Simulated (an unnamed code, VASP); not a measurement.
# Cross-check of MgS between VASP and the unnamed code, part 2 of 2

Wanted: the spread between two codes on one cell, functional and k mesh. The cell is generated by rule, not measured, and may not be a known phase. Of the first pair: The structure shown is the end of the unnamed-code relaxation below.

VASP 6.6.1 and the unnamed code.

So far: Set-up; the unnamed code: relaxation, r2SCAN; VASP: single point, r2SCAN, cell relaxed in part, pair 1.

## 3. VASP: single point, r2SCAN, cell relaxed in part, pair 1 (continued)

Level of this step: VASP Kohn-Sham DFT of a periodic cell, r2SCAN, VASP PAW PBE potentials, recommended; plane waves and PAW (Mg, S); invented cell (VASP).

Numbers of over 12 decimals in the logs are rounded to 6 here.

From OUTCAR (step 3):

```text
 ion  position               nearest neighbor table
   1  0.000  0.000  1.000-   6 2.45   6 2.45   6 2.45   4 2.45
   2  0.333  0.667  0.333-   4 2.45   4 2.45   4 2.45   5 2.45
   3  0.667  0.333  0.667-   5 2.45   5 2.45   5 2.45   6 2.45
   4  0.000  0.000  0.250-   2 2.45   2 2.45   2 2.45   1 2.45
   5  0.333  0.667  0.583-   3 2.45   3 2.45   3 2.45   2 2.45
   6  0.667  0.333  0.917-   1 2.45   1 2.45   1 2.45   3 2.45

   3 primitive cells build up your supercell.

   3 primitive cells build up your supercell.

----------------------------------------------------------------------------------------

  volume of cell :      45.3389

  direct lattice vectors                    reciprocal lattice vectors
     2.001000000 -1.155277889  3.268781943     0.249875063 -0.144265435  0.101974784
    -0.000000000  2.310555777  3.268781943     0.000000000  0.288530869  0.101974784
    -2.001000000 -1.155277889  3.268781944    -0.249875062 -0.144265435  0.101974784

 Following reciprocal coordinates:
            Coordinates               Weight
  0.000000  0.000000  0.000000      1.000000
  0.125000  0.000000  0.000000      6.000000
  0.250000  0.000000  0.000000      6.000000
  0.375000  0.000000  0.000000      6.000000
  0.500000  0.000000  0.000000      3.000000
  0.125000  0.125000  0.000000      6.000000
  0.250000  0.125000  0.000000     12.000000
  0.375000  0.125000  0.000000     12.000000
  0.250000  0.250000  0.000000      6.000000
  0.375000  0.250000  0.000000      6.000000
[...]
12       0.5982      2.00000
     13       6.3786      0.00000
     14       6.4150      0.00000
     15       7.1880      0.00000
     16       7.8391      0.00000
     17       8.5515      0.00000
     18       9.2419      0.00000
     19       9.5615      0.00000
     20       9.5661      0.00000
     21       9.9188      0.00000

 k-point    16 :       0.3750    0.0000    0.2500
  band No.  band energies     occupation
      1     -10.3696      2.00000
      2     -10.2794      2.00000
      3     -10.0604      2.00000
      4      -2.1002      2.00000
      5      -1.8727      2.00000
      6      -1.5192      2.00000
      7      -0.7237      2.00000
      8      -0.1587      2.00000
      9      -0.0169      2.00000
     10      -0.0146      2.00000
     11       0.1388      2.00000
     12       0.4324      2.00000
     13       5.6788      0.00000
     14       6.6800      0.00000
     15       7.1490      0.00000
     16       7.7308      0.00000
     17       8.2226      0.00000
     18       8.2971      0.00000
     19       9.3824      0.00000
     20       9.4094      0.00000
     21      10.2285      0.00000

 k-point    17 :       0.0000    0.3750    0.2500
  band No.  band energies     occupation
      1     -10.4062      2.00000
      2     -10.1983      2.00000
      3     -10.1056      2.00000
      4      -1.9253      2.00000
      5      -1.7492      2.00000
      6      -1.7374      2.00000
      7      -1.0782      2.00000
      8      -0.1468      2.00000
      9      -0.1458      2.00000
     10       0.1090      2.00000
     11       0.4500      2.00000
     12       0.4823      2.00000
     13       5.5688      0.00000
     14       6.6347      0.00000
     15       6.6612      0.00000
     16       7.2841      0.00000
     17       8.7681      0.00000
     18       9.0165      0.00000
     19       9.2980      0.00000
     20       9.8057      0.00000
     21      10.4217      0.00000

 k-point    18 :       0.5000    0.0000    0.2500
  band No.  band energies     occupation
      1     -10.2567      2.00000
      2     -10.1636      2.00000
      3     -10.0611      2.00000
      4      -2.3039      2.00000
      5      -1.9760      2.00000
      6      -1.8789      2.00000
      7      -0.5465      2.00000
      8      -0.4009      2.00000
      9      -0.2354      2.00000
     10       0.0522      2.00000
     11       0.2604      2.00000
     12       0.3851      2.00000
     13       5.3047      0.00000
     14       6.4936      0.00000
     15       6.8218      0.00000
     16       7.2332      0.00000
     17       8.4019      0.00000
     18       8.4915      0.00000
     19       9.1995      0.00000
     20      10.0292      0.00000
     21      10.3375      0.00000

 [... further k-points ...]

------------------------ aborting loop because EDIFF is reached ----------------------------------------

  FORCE on cell =-STRESS in cart. coord.  units (eV):
  Direction    XX          YY          ZZ          XY          YZ          ZX
  --------------------------------------------------------------------------------------
  augment   -46.97313   -46.97311   -46.97175     0.00002    -0.00000     0.00000
  -------------------------------------------------------------------------------------
  Total       -0.1798937     -0.1798937     -0.2263916     -0.0000000      0.0000000      0.0000000
  in kB       -2.1190174     -2.1190174     -2.6667293     -0.0000000      0.0000000      0.0000000
  external PRESSURE =      -2.3015880 kB  Pullay stress =       0.0000000 kB

 VOLUME and BASIS-vectors are now :
 -----------------------------------------------------------------------------
  energy-cutoff  :      520.00
  volume of cell :      136.02
      direct lattice vectors                 reciprocal lattice vectors
     4.002000000  0.000000000  0.000000000     0.249875062  0.144265435  0.000000000
    -2.001000000  3.465833666  0.000000000     0.000000000  0.288530869  0.000000000
     0.000000000  0.000000000  9.806345830     0.000000000  0.000000000  0.101974784

 POSITION                                       TOTAL-FORCE (eV/Angst)
 -----------------------------------------------------------------------------------
      0.00000      0.00000      9.80613         0.000000      0.000000      0.004913
     -0.00000      2.31056      3.26857         0.000000     -0.000000      0.004913
      2.00100      1.15528      6.53735         0.000000     -0.000000      0.004913
      0.00000      0.00000      2.45180        -0.000000     -0.000000     -0.004913
     -0.00000      2.31056      5.72058        -0.000000     -0.000000     -0.004913
      2.00100      1.15528      8.98936        -0.000000      0.000000     -0.004913
 -----------------------------------------------------------------------------------
    total drift:                               -0.000003      0.000001      0.000014

  FREE ENERGIE OF THE ION-ELECTRON SYSTEM (eV)
  ---------------------------------------------------
  free  energy   TOTEN  =       -46.3517204468 eV

  energy  without entropy=      -46.3517204468  energy(sigma->0) =      -46.35172045

[... 6 further parts left out ...]
```

The run ends at a pressure of -0.23 GPa, with forces up to 0.0049 eV/Å.

## 4. Side by side

Known differences besides the potentials themselves: VASP keeps PBE cores, the unnamed code makes them for the functional; fixed occupations in the unnamed code, narrow Gaussian smearing in VASP; the data sets hold 48 valence electrons in the unnamed code (on its default PAW (the set named soft_2) files) and 24 in VASP; the cutoff is 500 eV in the unnamed code and 520 eV in VASP; the unnamed code's pressure holds a Pulay correction, VASP's none. Total energies have different zeros and are not compared.

Both answers:

```csv
quantity,unnamed code,VASP,difference
pressure (GPa),0.05,-0.23,+0.28
gap on the k mesh (eV),4.146,4.133,+0.012
```

A gap on the mesh is an upper bound, since the band edges may lie between its points.

## 5. The unnamed code: relaxation, r2SCAN

The two programs are compared at the cell with which this relaxation starts, whose forces are those of its first step. The cell compared in this pair holds 137.61 Å³, against 136.02 Å³ for the pair before.

The structure compared here is the start of the unnamed-code relaxation; VASP solves that cell, so the two are compared at the walk's first step.

This is the run of step 2 again, met here at its other cell.

## 6. VASP: single point, r2SCAN, start cell, pair 2

The same cell, functional and mesh now go to VASP, with its own data sets.

File INCAR:

```
SYSTEM = MgS
  PREC = Accurate
  ENCUT = 520
  EDIFF = 1E-6
  ISMEAR = 0
  SIGMA = 0.01
  LREAL = .FALSE.
  LASPH = .TRUE.
  NELM = 100
  ALGO = Normal
  ISIF = 2
  LWAVE = .FALSE.
  LCHARG = .FALSE.
  METAGGA = R2SCAN
  LMIXTAU = .TRUE.
  NBANDS = 21
```

File POSCAR:

```
MgS
1.0
    4.0020000000      0.0000000000      0.0000000000
   -2.0010000000      3.4658336659      0.0000000000
    0.0000000000      0.0000000000      9.9215717599
Mg S
3 3
Direct
    0.0000000000      0.0000000000      0.0000000000
    0.3333333333      0.6666666667      0.3333333333
    0.6666666667      0.3333333333      0.6666666667
    0.0000000000      0.0000000000      0.2500000000
    0.3333333333      0.6666666667      0.5833333333
    0.6666666667      0.3333333333      0.9166666667
```

File KPOINTS:

```
regular mesh
0
G
  8 8 4
  0 0 0
```

Potentials, in the order of the species: Mg and S (PBE family, release 64).

Launch:

```sh
> mpirun -np 1 vasp_std > vasp.out
```

What it wrote:

```text
[banner, memory and clock lines left out]
POSCAR found type information on POSCAR MgS
[...]
[... a notice as in an earlier step ...]

 LDA part: xc-table for (None), standard interpolation
 POSCAR, INCAR and KPOINTS ok, starting setup
[...]
entering main loop
N       E                     dE             d eps       ncg     rms          rms(c)
DAV:   1     0.806510247864E+02    0.80651E+02   -0.96372E+03  1470   0.950E+02
DAV:   2    -0.410559772107E+02   -0.12171E+03   -0.11550E+03  1945   0.159E+02
DAV:   3    -0.515592904526E+02   -0.10503E+02   -0.10468E+02  1790   0.512E+01
DAV:   4    -0.517118083158E+02   -0.15252E+00   -0.15243E+00  2052   0.754E+00
[...]
DAV:  20    -0.463418684225E+02   -0.28293E-04   -0.14970E-05  1656   0.335E-02    0.107E-02
DAV:  21    -0.463418657958E+02    0.26268E-05   -0.94557E-07  1426   0.888E-03    0.592E-03
DAV:  22    -0.463418666058E+02   -0.81002E-06   -0.66287E-08  1079   0.244E-03
   1 F= -.46341867E+02 E0= -.46341867E+02  d E =-.523848E-38
```

Parts of OUTCAR (step 6):

```text
 POSITION                                       TOTAL-FORCE (eV/Angst)
 -----------------------------------------------------------------------------------
      0.00000      0.00000      0.00000        -0.000000     -0.000000      0.075627
     -0.00000      2.31056      3.30719        -0.000000     -0.000000      0.075627
      2.00100      1.15528      6.61438         0.000000     -0.000000      0.075627
      0.00000      0.00000      2.48039         0.000000      0.000000     -0.075627
     -0.00000      2.31056      5.78758         0.000000      0.000000     -0.075627
      2.00100      1.15528      9.09477        -0.000000      0.000000     -0.075627
 -----------------------------------------------------------------------------------
    total drift:                               -0.000002      0.000001      0.000141

  FREE ENERGIE OF THE ION-ELECTRON SYSTEM (eV)
  ---------------------------------------------------
  free  energy   TOTEN  =       -46.3418666058 eV

  energy  without entropy=      -46.3418666058  energy(sigma->0) =      -46.34186661
```

The run ends at a pressure of -0.90 GPa, with forces up to 0.076 eV/Å.

## 7. Side by side

What differs besides the data sets and the points named for the pairs above, as far as they apply: the data sets hold 48 valence electrons in the unnamed code (on its default PAW (the set named soft_2) files) and 24 in VASP. Total energies have different zeros and are not compared.

Forces (eV/Å; atoms numbered as in POSCAR):

```csv
atom,"unnamed code x, y, z","VASP x, y, z"
Mg1,"0.000, 0.000, 0.076","0.000, 0.000, 0.076"
Mg2,"0.000, 0.000, 0.076","0.000, 0.000, 0.076"
Mg3,"0.000, 0.000, 0.076","0.000, 0.000, 0.076"
S4,"0.000, 0.000, -0.077","0.000, 0.000, -0.076"
S5,"0.000, 0.000, -0.077","0.000, 0.000, -0.076"
S6,"0.000, 0.000, -0.077","0.000, 0.000, -0.076"
```

The forces differ by 0.5 meV/Å r.m.s., which is 1.1 % of the r.m.s. force of 0.044 eV/Å (both taken over all components).

## 8. Summary of results

| Quantity | Value |
| --- | --- |
| difference in gap on the k mesh (single point, r2SCAN, cell relaxed in part, pair 1) | 0.012 eV |
| r.m.s. force difference (single point, r2SCAN, start cell, pair 2) | 0.49 meV/Å |

In words: The difference in gap on the k mesh is 0.012 eV (single point, r2SCAN, cell relaxed in part, pair 1), within the 0.08 eV picked in this series as the mark of a large difference. The data sets hold unlike numbers of valence electrons (48 in the unnamed code and 24 in VASP), so part of the differences may come from the potentials. How closely two codes agree says nothing of how well the functional describes the real material.

[Lines on the potential files, build, host, timing and source positions are cut from VASP's logs without a mark.]

[Logs are printed without paths, hosts, clocks, repeated set-up lines and the standing remarks that a program may print on its own settings, such as how far it seeks lower states.]

[Hosts, paths, dates, database ids (printed as entryN), source tags and the programs' standing remarks are cut or masked in the printed files.]

[VASP runs that did not converge can be left out without a line of their own.]
